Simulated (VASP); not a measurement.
All values below come from PBE GGA, VASP's PBE PAW potentials (set 64) (plane waves; VASP).

VASP ran on this input.

File KPOINTS:
```
Automatic mesh
0
Gamma
7 10 1
0 0 0
```

POSCAR:
```
Os(100) slab
1.0
  4.3415976662   0.0000000000   0.0000000000
  0.0000000000   2.7554222501   0.0000000000
  0.0000000000   0.0000000000  24.6847449467
Os
8
Cart
  1.0853994166   1.3777111251   9.1606816429
  3.2561982497   0.0000000000   8.3652651065
  1.0853994166   0.0000000000  11.5469559369
  3.2561982497   1.3777111251  10.7515394005
  1.0853994166   1.3777111251  13.9332055462
  3.2561982497   0.0000000000  13.1377890098
  1.0853994166   0.0000000000  16.3194798402
  3.2561982497   1.3777111251  15.5240633038
```

### INCAR
```
GGA = PE   # PBE
NELMIN = 4
EDIFF = 1E-5   # SCF stop (eV)
NSW = 50
LREAL = .False.   # projection in real space or not
EDIFFG = -0.03   # ionic stop
LASPH = .True.
LCHARG = .False.
NELM = 100
ENCUT = 400
ISMEAR = 1
LDIPOL = .True.
IDIPOL = 3
IBRION = 2   # conjugate gradients
ISIF = 2   # forces and stress, cell fixed
DIPOL = 0.5 0.5 0.5
LMAXMIX = 6   # l cut-off of mixed one-centre charges
ALGO = Normal   # blocked Davidson
SIGMA = 0.1   # width (eV)
LWAVE = .True.
SYSTEM = Os(100) slab
PREC = Normal
```

POTCAR, in this order: Os (PBE.64 set). Program: vasp_std.

### Question
What will the output report for the number of irreducible k-points (NKPTS), largest plane-wave count, number of space-group operations, FFT grid (NGX, NGY, NGZ)?

### Answer

```
Item                                            Value
--------------------------------------  -------------
number of irreducible k-points (NKPTS)             24
largest plane-wave count                         5414
number of space-group operations                    8
FFT grid (NGX, NGY, NGZ)                24 × 14 × 126
```

The cell is a thin slab with vacuum, built from Os (hcp): (100) face.
